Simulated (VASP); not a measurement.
All values below come from LDA (Ceperley-Alder, Perdew-Zunger), VASP's LDA PAW potentials (set 64) (plane waves; VASP).

The input files of a VASP run:

**INCAR**
```
! general
SYSTEM  = MnAs
PREC    = Accurate
ENCUT   = 300   ! plane-wave cut-off (eV)
LREAL   = F
LASPH   = T   ! aspherical one-centre terms

! electronic loop
EDIFF   = 1E-6   ! SCF stop (eV)
NELM    = 100   ! most electronic steps
ALGO    = Normal   ! blocked Davidson
LMAXMIX = 4   ! l cut-off of mixed one-centre charges

! smearing
ISMEAR  = -1
SIGMA   = 0.1   ! width (eV)

! spin
ISPIN   = 2
MAGMOM  = 4.0 4.0 4.0 4.0 0.0 0.0 0.0 0.0

! ions
ISIF    = 2   ! forces and stress, cell fixed

! output
LWAVE   = F
LCHARG  = F
LORBIT  = 11   ! lm-projected
NEDOS   = 601
```

### POSCAR
```
MnAs
3.4868740
  1.0000000000   0.0000000000   0.0000000000
 -0.5000000000   0.8660252708   0.0000000000
  0.0000000000   0.0000000000   3.3736266352
Mn As
4 4
Cart
 -0.0000005000   0.5773504692   0.4217033294
  0.5000005000   0.2886748016   2.1085166470
  0.5000005000   0.2886748016   2.9519233058
 -0.0000005000   0.5773504692   1.2651099882
  0.0000000000   0.0000000000   0.0000000000
  0.0000000000   0.0000000000   1.6868133176
 -0.0000005000   0.5773504692   2.5302199764
  0.5000005000   0.2886748016   0.8434066588
```

KPOINTS:
```
Regular mesh
0
G
 4 4 2
```

POTCAR, in this order: Mn_pv As (LDA.64 set). Program: vasp_std.

The run wrote:

OSZICAR:
```
       N       E                     dE             d eps       ncg     rms          rms(c)
DAV:   1     0.638976137918E+03    0.63898E+03   -0.29504E+04  1864   0.111E+03
DAV:   2    -0.119045921584E+02   -0.65088E+03   -0.61418E+03  1738   0.367E+02
DAV:   3    -0.653515759694E+02   -0.53447E+02   -0.51264E+02  1905   0.113E+02
DAV:   4    -0.670192468291E+02   -0.16677E+01   -0.16546E+01  1777   0.180E+01
DAV:   5    -0.670387629935E+02   -0.19516E-01   -0.19503E-01  1884   0.231E+00    0.273E+01
DAV:   6    -0.681453232750E+02   -0.11066E+01   -0.70125E+01  1774   0.607E+01    0.293E+01
DAV:   7    -0.615450469775E+02    0.66003E+01   -0.29899E+01  1713   0.450E+01    0.848E+00
DAV:   8    -0.618131210184E+02   -0.26807E+00   -0.23317E+00  1704   0.579E+00    0.410E+00
DAV:   9    -0.618723493311E+02   -0.59228E-01   -0.37472E-01  1827   0.414E+00    0.162E+00
DAV:  10    -0.618894820008E+02   -0.17133E-01   -0.37235E-02  1713   0.120E+00    0.789E-01
DAV:  11    -0.618906655669E+02   -0.11836E-02   -0.76068E-03  1899   0.666E-01    0.363E-01
DAV:  12    -0.618928315064E+02   -0.21659E-02   -0.32847E-03  1994   0.303E-01    0.228E-01
DAV:  13    -0.618931625228E+02   -0.33102E-03   -0.25020E-04  1839   0.752E-02    0.178E-01
DAV:  14    -0.618933567432E+02   -0.19422E-03   -0.61383E-04  1746   0.157E-01    0.430E-02
DAV:  15    -0.618933750961E+02   -0.18353E-04   -0.56641E-05  1633   0.290E-02    0.292E-02
DAV:  16    -0.618933773044E+02   -0.22084E-05   -0.79125E-06  1615   0.177E-02    0.133E-02
DAV:  17    -0.618933767535E+02    0.55092E-06   -0.34405E-06  1266   0.793E-03
   1 F= -.61893377E+02 E0= -.61767797E+02  d E =-.251160E+00  mag=    10.5240
```

File OUTCAR:
```
------------------------ aborting loop because EDIFF is reached ----------------------------------------
  FORCE on cell =-STRESS in cart. coord.  units (eV):
  Direction    XX          YY          ZZ          XY          YZ          ZX
  --------------------------------------------------------------------------------------
  Total       -5.7688859     -5.7688841     -8.3950315      0.0000000      0.0000000      0.0000000
  in kB      -74.6218801    -74.6218571   -108.5916843      0.0000000      0.0000000      0.0000000
  external PRESSURE =     -85.9451405 kB  Pullay stress =       0.0000000 kB
  volume of cell :      123.86
      direct lattice vectors                 reciprocal lattice vectors
     3.486874000  0.000000000  0.000000000     0.286789830  0.165578211  0.000000000
    -1.743437000  3.019721000  0.000000000     0.000000000  0.331156421  0.000000000
     0.000000000  0.000000000 11.763411000     0.000000000  0.000000000  0.085009357
 POSITION                                       TOTAL-FORCE (eV/Angst)
 -----------------------------------------------------------------------------------
     -0.00000      2.01315      1.47043         0.000000      0.000000      0.149179
      1.74344      1.00657      7.35213        -0.000000     -0.000000      0.149179
      1.74344      1.00657     10.29298        -0.000000     -0.000000     -0.149179
     -0.00000      2.01315      4.41128         0.000000      0.000000     -0.149179
      0.00000      0.00000      0.00000        -0.000000      0.000000     -0.000000
      0.00000      0.00000      5.88171        -0.000000      0.000000     -0.000000
     -0.00000      2.01315      8.82256        -0.000000     -0.000000     -0.000000
      1.74344      1.00657      2.94085         0.000000      0.000000     -0.000000
 -----------------------------------------------------------------------------------
    total drift:                               -0.000961      0.000796     -0.000011
  FREE ENERGIE OF THE ION-ELECTRON SYSTEM (eV)
  ---------------------------------------------------
  free  energy   TOTEN  =       -61.8933767535 eV

  energy  without entropy=      -61.6422165781  energy(sigma->0) =      -61.76779667

 total charge

# of ion       s       p       d       tot
------------------------------------------
    1        0.290   6.248   5.176  11.714
    2        0.290   6.248   5.176  11.714
    3        0.290   6.248   5.176  11.714
    4        0.290   6.248   5.176  11.714
    5        1.219   1.571   0.062   2.852
    6        1.219   1.571   0.062   2.852
    7        1.228   1.539   0.068   2.835
    8        1.228   1.539   0.068   2.835
--------------------------------------------------
tot          6.056  31.212  20.964  58.231

 magnetization (x)

# of ion       s       p       d       tot
------------------------------------------
    1        0.037   0.016   2.585   2.637
    2        0.037   0.016   2.585   2.637
    3        0.037   0.016   2.585   2.637
    4        0.037   0.016   2.585   2.637
    5        0.001  -0.061   0.007  -0.053
    6        0.001  -0.061   0.007  -0.053
    7        0.005  -0.106   0.005  -0.096
    8        0.005  -0.106   0.005  -0.096
--------------------------------------------------
tot          0.160  -0.272  10.363  10.251
```
(Selected blocks of OUTCAR.)

At this cut-off the stress carries a Pulay error, which pulls relaxed volumes low. The moments were started parallel, and other spin orders were not tried in this run.

The structure was generated: MnAs was put into an ordered model structure, which need not be its known phase. The cell was not relaxed at this level. The k-mesh is coarse (spacing up to 0.52 per Å, 2π included), so the numbers may not be converged in it. The run is one of a series of settings (NEDOS = 601 against the base run), some of them coarse on purpose.
